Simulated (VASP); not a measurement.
# Cu3P14Pd2Au in VASP: notebook

Runs on Cu3P14Pd2Au. Level: PBE. Tasks: single point.

Everything below comes from runs of VASP 6.6.1. Logs are shortened: lines on timing, memory, paths and dates and some standing lists are left out, and cuts for length are marked.

**1. The cell of the first run**

The cell holds a disordered packing, 20 atoms: a = 6.721 Å, b = 6.474 Å, c = 6.225 Å, α = 91.35°, β = 87.61°, γ = 90.02°.

**2. Single point, PBE**

INCAR reads:

```
ALGO = Normal
EDIFF = 1E-6
ENCUT = 520
GGA = PE
ISIF = 2
ISMEAR = -1
ISYM = 0
LASPH = T
LCHARG = F
LREAL = Auto
LWAVE = F
NBANDS = 83
NELM = 80
PREC = Accurate
SIGMA = 0.1318
```

KPOINTS reads:

```
Automatic mesh
0
Gamma
  1 1 1
  0.25 0.25 0.25
```

POSCAR reads:

```
Cu3P14Pd2Au
1.0
    6.7193520000     -0.0002850000      0.1347800000
   -0.0002850000      6.4739890000     -0.0745910000
    0.1347800000     -0.0745910000      6.2227980000
P Cu Pd Au
14 3 2 1
Direct
    0.3538999694      0.1626487981     -0.0091342353
    0.8007439705      0.4289919056      0.7548721110
    0.9205912219      0.8187174121      0.4145560672
    0.1774974769      0.9702089264      0.7153990446
    0.0082194807      0.4300850336      0.2355838404
    0.4825622111      0.2346743570      0.6433708535
    0.1541974981      0.1073694786      0.3156798691
    0.9127428158      0.1855071153     -0.0158880805
    0.3440938529      0.4397388395      0.3916872427
    0.8764762921      0.0492407543      0.6101447359
    0.6821502497      0.0932645232      0.2502592055
    0.3832320299      0.7789423132      0.5655742116
    1.0450989358      0.6739727499      0.7274110242
    0.1562364176      0.6876686459      1.0988017525
    0.1748305959      0.3627536587      0.7845902262
    0.8478456600      0.7474340742      0.0251416191
    0.5223204146      0.5130964144      0.9009757394
    0.5981290008      0.9557675711      0.8252641066
    0.4547559807      0.8178068135      0.2221810859
    0.6783985741      0.4944325423      0.3184901162
```

Potentials or basis: VASP PAW PBE potentials, release 64 (P, Cu, Pd, Au).

The run is started by

```console
> cat potpaw_PBE.64/P/POTCAR potpaw_PBE.64/Cu/POTCAR potpaw_PBE.64/Pd/POTCAR potpaw_PBE.64/Au/POTCAR > POTCAR
> mpirun -np 1 vasp_std > vasp.out
```

OUTCAR:

```text
EDIFF = 1E-6
   ENCUT = 520
   GGA = PE
   ISIF = 2
   ISMEAR = -1
   ISYM = 0
   LASPH = T
   LREAL = Auto
   NELM = 80
   PREC = Accurate

 ion  position               nearest neighbor table
   1  0.354  0.163  0.991-  15 2.23  18 2.31   6 2.35   7 2.41   4 2.44  17 2.60  19 2.78  11 2.83

   2  0.801  0.429  0.755-  17 2.11  13 2.29   8 2.30  15 2.57   6 2.59  10 2.64  16 2.66  20 2.91

   3  0.921  0.819  0.415-  10 1.92  13 2.36   7 2.51  16 2.52  14 2.60  11 2.65  20 2.73   4 2.76
                             5 2.78
   4  0.177  0.970  0.715-  12 2.04  13 2.12  10 2.22   1 2.44  15 2.57   7 2.67   6 2.70   8 2.75
                             3 2.76  18 2.94
   5  0.008  0.430  0.236-  14 2.12  20 2.29   8 2.31   7 2.38   9 2.49  16 2.71   3 2.78
   6  0.483  0.235  0.643-   9 2.30  18 2.31   1 2.35  15 2.36  17 2.41   2 2.59   4 2.70  11 2.87
                            10 2.90  20 2.93
   7  0.154  0.107  0.316-   5 2.38   1 2.41   3 2.51   9 2.55  10 2.59   4 2.67   8 2.73  19 2.79

   8  0.913  0.186  0.984-   2 2.30  11 2.31   5 2.31  15 2.42  10 2.49   7 2.73   4 2.75  18 2.79
                            20 3.22
   9  0.344  0.440  0.392-  20 2.30   6 2.30  12 2.44   5 2.49   7 2.55  15 2.71  19 2.78  14 2.80

  10  0.876  0.049  0.610-   3 1.92   4 2.22  18 2.34   8 2.49   7 2.59   2 2.64  11 2.66  13 2.81
                             6 2.90
  11  0.682  0.093  0.250-   8 2.31  19 2.36  20 2.62   3 2.65  10 2.66  16 2.82   1 2.83  18 2.85
                             6 2.87
  12  0.383  0.779  0.566-   4 2.04  19 2.19   9 2.44  18 2.47  13 2.55  20 3.05
  13  0.045  0.674  0.727-   4 2.12  15 2.24  16 2.27   2 2.29   3 2.36  14 2.46  12 2.55  10 2.81

  14  0.156  0.688  0.099-   5 2.12  16 2.18  19 2.33  13 2.46   3 2.60   9 2.80  15 2.84
  15  0.175  0.363  0.785-   1 2.23  13 2.24   6 2.36   8 2.42   2 2.57   4 2.57  17 2.65   9 2.71
                            14 2.84
  16  0.848  0.747  0.025-  14 2.18  13 2.27   3 2.52  18 2.54   2 2.66  20 2.70   5 2.71  17 2.79
                            11 2.82  19 2.90
  17  0.522  0.513  0.901-   2 2.11   6 2.41   1 2.60  15 2.65  16 2.79  19 2.80  20 2.85  18 2.96

  18  0.598  0.956  0.825-   6 2.31   1 2.31  10 2.34  12 2.47  16 2.54  19 2.78   8 2.79  11 2.85
                             4 2.94  17 2.96
  19  0.455  0.818  0.222-  12 2.19  14 2.33  11 2.36  20 2.67   9 2.78  18 2.78   1 2.78   7 2.79
                            17 2.80  16 2.90
  20  0.678  0.494  0.318-   5 2.29   9 2.30  11 2.62  19 2.67  16 2.70   3 2.73  17 2.85   2 2.91
                             6 2.93  12 3.05   8 3.22

IMPORTANT INFORMATION: All symmetrisations will be switched off!
NOSYMM: (Re-)initialisation of all symmetry stuff for point group C_1.

----------------------------------------------------------------------------------------

                                     Primitive cell

  volume of cell :     270.5430

[... 114 lines left out ...]
   EFERMI =   0.00;   METHOD = LEGACY
   ISMEAR =    -1;   SIGMA  =   0.13  broadening in eV -4-tet -1-fermi 0-gaus
   EFERMI_NEDOS =   21; number of points for ismear=-14 and -15
   IALGO  =     38    algorithm
   IMIX   =      4    mixing-type and parameters
     AMIX     =   0.40;   BMIX     =  1.00
     AMIX_MAG =   1.60;   BMIX_MAG =  1.00
  volume/ion in A,a.u.               =      13.53        91.29
  Fermi-wavevector in a.u.,A,eV,Ry     =   1.295282  2.447728 22.827248  1.677755
  Thomas-Fermi vector in A             =   2.426812
   LORBIT       =      0    0 simple, 1 ext, 2 COOP (PROOUT), +10 PAW based schemes
   GGA     = PE    functional components
   LHFCALC =     F    Hartree Fock is set to
   AEXX    =    0.0000 exact exchange contribution
   IVDW    =     0    specifies the selected vdW correction
   LEPSILON=     F    determine dielectric tensor
   LRPA    =     F    only Hartree local field effects (RPA)
 non-spin polarized calculation
  energy-cutoff  :      520.00
  volume of cell :      270.54
 maximum number of plane-waves:      7279
 NGX is ok and might be reduce to    50
   NGX = 25   NGY = 25   NGZ = 23

 number of electron     134.0000012 magnetization

 Free energy of the ion-electron system (eV)
  ---------------------------------------------------
  ext. energy  EPLUGINS =         0.00000000
  ---------------------------------------------------
  free energy    TOTEN  =       -90.48540931 eV

  energy without entropy =      -90.17310812  energy(sigma->0) =      -90.32925871

 E-fermi :  10.5195     XC(G=0): -11.9721

 val. band max:       10.2921989522   @ k =   0.2500   0.2500   0.2500
 cond. band min:      10.7522095961   @ k =   0.2500   0.2500   0.2500
 fundamental gap:      0.4600106439
 Fermi energy:        10.5195446768

 k-point     1 :       0.2500    0.2500    0.2500
  band No.  band energies     occupation
      1      -6.3203      2.00000
      2      -4.8249      2.00000
      3      -4.2415      2.00000
      4      -3.8329      2.00000
      5      -2.7767      2.00000
      6      -2.5586      2.00000
[... 71 lines left out ...]
     78      13.0779      0.00000
     79      13.2482      0.00000
 [bands above 79 left out]

------------------------ aborting loop because EDIFF is reached ----------------------------------------

  FORCE on cell =-STRESS in cart. coord.  units (eV):
  Direction    XX          YY          ZZ          XY          YZ          ZX
  --------------------------------------------------------------------------------------
  -------------------------------------------------------------------------------------
  Total       45.5933746     42.2391246     39.4475230     -6.0620133      0.4688113     -3.6711513
  in kB      270.0075989    250.1434634    233.6113759    -35.8997257      2.7763380    -21.7408508
  external PRESSURE =     251.2541461 kB  Pullay stress =       0.0000000 kB

 VOLUME and BASIS-vectors are now :
 -----------------------------------------------------------------------------
  energy-cutoff  :      520.00
  volume of cell :      270.54
      direct lattice vectors                 reciprocal lattice vectors
     6.719352000 -0.000285000  0.134780000     0.148888565 -0.000030605 -0.003225154
    -0.000285000  6.473989000 -0.074591000    -0.000030605  0.154485614  0.001852440
     0.134780000 -0.074591000  6.222798000    -0.003225154  0.001852440  0.160791474

 POSITION                                       TOTAL-FORCE (eV/Angst)
 -----------------------------------------------------------------------------------
      2.51148      0.97898      6.20152        -0.635767     -0.999374      1.607579
      5.48210      2.72075      4.77334        -0.338579      0.076991     -1.034942
      6.24142      5.26918      2.64271         0.735643     -4.265881     -2.739565
      1.28881      6.22771      4.40334         0.718035      2.233187      1.872901
      0.08686      2.76679      1.43502         1.048265     -0.466124     -0.192660
      3.32915      1.47115      4.05110        -0.087933      0.702559     -0.726289
[... 12 lines left out ...]
      3.08538      5.27777      1.38288        -0.141194      1.099362     -1.702227
      4.60118      3.17700      2.03645         0.489588     -0.217483      0.108196
 -----------------------------------------------------------------------------------
    total drift:                               -0.005112     -0.004701      0.006973

  FREE ENERGIE OF THE ION-ELECTRON SYSTEM (eV)
  ---------------------------------------------------
  free  energy   TOTEN  =       -90.4854093098 eV

  energy  without entropy=      -90.1731081165  energy(sigma->0) =      -90.32925871
```

OSZICAR:

```text
N       E                     dE             d eps       ncg     rms          rms(c)
DAV:   1     0.129260504139E+04    0.12926E+04   -0.56413E+04   166   0.176E+03
DAV:   2     0.104766433266E+03   -0.11878E+04   -0.11284E+04   177   0.447E+02
DAV:   3    -0.803733249976E+02   -0.18514E+03   -0.16997E+03   204   0.169E+02
[... 12 lines left out ...]
DAV:  16    -0.904855028161E+02    0.22839E-03   -0.35580E-04   268   0.386E-01    0.125E-01
DAV:  17    -0.904854108543E+02    0.91962E-04   -0.37289E-04   260   0.387E-01    0.379E-02
DAV:  18    -0.904854187626E+02   -0.79083E-05   -0.10982E-04   260   0.106E-01    0.261E-02
DAV:  19    -0.904854089909E+02    0.97717E-05   -0.34672E-05   252   0.129E-01    0.995E-03
DAV:  20    -0.904854093098E+02   -0.31894E-06   -0.71605E-06   188   0.207E-02
   1 F= -.90485409E+02 E0= -.90329259E+02  d E =-.312301E+00
```

stdout:

```text
POSCAR found type information on POSCAR P CuPdAu
 POSCAR found :  4 types and      20 ions
 scaLAPACK will be used
 LDA part: xc-table for (Slater+PW92), standard interpolation
 POSCAR, INCAR and KPOINTS ok, starting setup
 FFT: planning ... GRIDC
 FFT: planning ... GRID_SOFT
 FFT: planning ... GRID
 WAVECAR not read
 entering main loop
```

It took 82 s on 1 thread of Intel Xeon Platinum 8175M at 2.50GHz (Skylake/Cascade Lake), shared host; peak memory 0.34 GiB.

Results:

```
Free energy   : -90.4854 eV
Pressure      : 25.1 GPa
Largest force : 5.123 eV/Å
```

Forces on the atoms (eV/Å):
```
P   -0.636 -0.999  1.608
P   -0.339  0.077 -1.035
P    0.736 -4.266 -2.740
P    0.718  2.233  1.873
P    1.048 -0.466 -0.193
P   -0.088  0.703 -0.726
P    0.974  0.845 -1.009
P   -0.256  0.719  0.726
P   -1.118  0.406  0.597
P   -1.460  4.070  1.947
P   -0.306 -0.421 -0.581
P    1.659 -2.148  0.566
P   -0.660 -1.694  0.034
P    1.209 -0.572 -0.414
Cu   0.384  0.886 -0.472
Cu  -1.741  0.343 -0.047
Cu  -1.201  1.159  1.122
Pd   0.729 -1.756  0.338
Pd  -0.141  1.099 -1.702
Au   0.490 -0.217  0.108
```

Levels at points of the mesh, in eV from the Fermi level:
| k point | band 63 | band 64 | band 65 | band 66 | band 67 | band 68 | band 69 | band 70 | band 71 | band 72 |
| --- | --- | --- | --- | --- | --- | --- | --- | --- | --- | --- |
| (0.25, 0.25, 0.25) | -1.41 | -1.06 | -0.72 | -0.46 | -0.23 | 0.23 | 0.44 | 0.74 | 0.95 | 1.24 |

Caveat: the k points lie up to 1.01 Å⁻¹ apart; the atoms stand as in a frame of molecular dynamics; spin-orbit coupling is left out, which moves the levels of the heavy elements.

**3. Single point, PBE**

INCAR reads:

```
SYSTEM = Cu3P14Pd2Au
  ALGO = Normal
  EDIFF = 1E-6
  ENCUT = 520
  GGA = PE
  ISIF = 2
  ISMEAR = -1
  ISYM = 0
  LASPH = .TRUE.
  LCHARG = .FALSE.
  LREAL = Auto
  LWAVE = .FALSE.
  NBANDS = 83
  NELM = 100
  PREC = Accurate
  SIGMA = 0.1318
```

KPOINTS is that of step 2.

POSCAR reads:

```
Cu3P14Pd2Au
1.0
    6.7193520000     -0.0002850000      0.1347800000
   -0.0002850000      6.4739890000     -0.0745910000
    0.1347800000     -0.0745910000      6.2227980000
P Cu Pd Au
14 3 2 1
Direct
    0.3736400209      0.1410656704     -0.0104957565
    0.7973469212      0.4546147317      0.8186447237
    0.9507962379      0.6772872670      0.4401648933
    0.1667129996      0.9922210611      0.7903060943
    0.0803133378      0.4132821716      0.1502908336
    0.4964463257      0.2895739079      0.6607205588
    0.2787072072      0.1385136047      0.3479792709
    0.8835506456      0.1188086561     -0.0681031105
    0.3875411770      0.4621702982      0.4090973136
    0.9234169436      0.0345919339      0.4921455126
    0.7107875638      0.0906522298      0.2019809887
    0.4823840836      0.7288138555      0.6054403867
    1.1724361486      0.6192019765      0.7003879847
    0.1165418544      0.7877571417      1.1945523672
    0.1177440023      0.3009703824      0.7103455946
    0.9047716977      0.7867461698     -0.0550845369
    0.4137251066      0.5597524390      0.9324076765
    0.6322976858      0.9836154309      0.7541965490
    0.4639720281      0.8112366649      0.2619218564
    0.6862905013      0.4782011426      0.2053779132
```

Potentials or basis: VASP PAW PBE potentials, release 64 (P, Cu, Pd, Au).

The run is started by

```console
> cat potpaw_PBE.64/P/POTCAR potpaw_PBE.64/Cu/POTCAR potpaw_PBE.64/Pd/POTCAR potpaw_PBE.64/Au/POTCAR > POTCAR
> mpirun -np 1 vasp_std > vasp.out
```

Run time: 76 s. Hardware: 1 thread of Intel Xeon Platinum 8175M at 2.50GHz (Skylake/Cascade Lake), shared host; peak memory 0.34 GiB.

Results (log left out):

- Free energy: -90.9135 eV
- Pressure: 26.9 GPa
- Largest force: 3.444 eV/Å

Forces in eV/Å, atoms in the order of the input:
```
P    0.220  0.021  1.325
P    0.338 -0.756 -0.662
P   -1.077 -0.447  2.236
P    0.092 -1.903 -0.851
P   -0.157  0.324  0.779
P    0.816  0.512  0.903
P   -1.137 -0.316 -0.474
P    1.356  2.706 -0.974
P   -0.468  0.173 -1.175
P   -0.159 -0.112 -0.628
P   -0.479 -1.170  3.203
P   -1.349 -0.838  0.631
P   -1.299  2.211 -0.861
P    2.133 -0.212 -1.112
Cu  -0.460  0.733 -0.715
Cu  -0.689 -1.989 -0.510
Cu   0.303 -0.567  0.862
Pd   1.510  0.261 -0.001
Pd  -0.480  1.880 -1.564
Au   0.986 -0.509 -0.413
```

Stress tensor (GPa, compression positive):
```
20.04  2.71 -0.98
 2.71 31.68  1.96
-0.98  1.96 28.98
```

Levels at points of the mesh, in eV from the Fermi level:
| k point | band 63 | band 64 | band 65 | band 66 | band 67 | band 68 | band 69 | band 70 | band 71 | band 72 |
| --- | --- | --- | --- | --- | --- | --- | --- | --- | --- | --- |
| (0.25, 0.25, 0.25) | -1.39 | -1.21 | -0.63 | -0.36 | -0.05 | 0.04 | 0.40 | 0.62 | 0.91 | 1.27 |

Caveat: the k points lie up to 1.01 Å⁻¹ apart; the atoms stand as in a frame of molecular dynamics; spin-orbit coupling is left out, which moves the levels of the heavy elements.
